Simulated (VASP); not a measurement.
Consider the following.

```xyz
2
Lattice="1.5220 -2.6361 0.0000 1.5220 2.6361 0.0000 0.0000 0.0000 4.8857" Properties=species:S:1:pos:R:3 pbc="T T T"
Tl     1.5220     0.8787     1.2214
Tl     1.5220    -0.8787     3.6643
```

These are PBE GGA, VASP's PBE PAW potentials (set 64) (plane waves; VASP) values and carry that method's errors. Settings: 500 eV cut-off, 14×14×8 Γ-centred mesh, first-order Methfessel-Paxton smearing of 0.10 eV, potentials Tl_d.

### Question
The ions, cell shape and volume at an external pressure of 45.0 GPa are relaxed. What does this cell relax into?

### Answer

```xyz
2
Lattice="1.5081 -2.6121 0.0000 1.5081 2.6121 0.0000 0.0000 0.0000 4.9783" Properties=species:S:1:pos:R:3 pbc="T T T"
Tl     1.5081     0.8707     1.2446
Tl     1.5081    -0.8707     3.7337
```
Space group P6_3/mmc (194), at a tolerance of 0.03 Å.

### Question
How do energy and volume change from the first to the last step?

### Answer
The energy (σ→0) changes by -5.8 meV/atom and the volume by +0.0 %, in 6 ionic steps.

| step | E(σ→0) (eV) | max force (eV/Å) | pressure (GPa) | volume (Å³) |
|---|---|---|---|---|
| 1 | -2.4277 | 0.000 | 45.17 | 39.20 |
| 2 | -2.4634 | 0.000 | 44.49 | 39.32 |
| 3 | -2.4969 | 0.000 | 43.84 | 39.43 |
| 4 | -2.4857 | 0.000 | 44.09 | 39.39 |
| 5 | -2.2980 | 0.000 | 47.75 | 38.74 |
| 6 | -2.4393 | 0.000 | 44.99 | 39.22 |

The crystal is elemental Tl in the hcp structure, its phase at ambient pressure. At the pressure used here real thallium is fcc, so this hcp cell is a hypothetical phase held by its symmetry. This run relaxes it under an external pressure of 45 GPa. Symmetry was kept, so distortions that lower it aren't found.
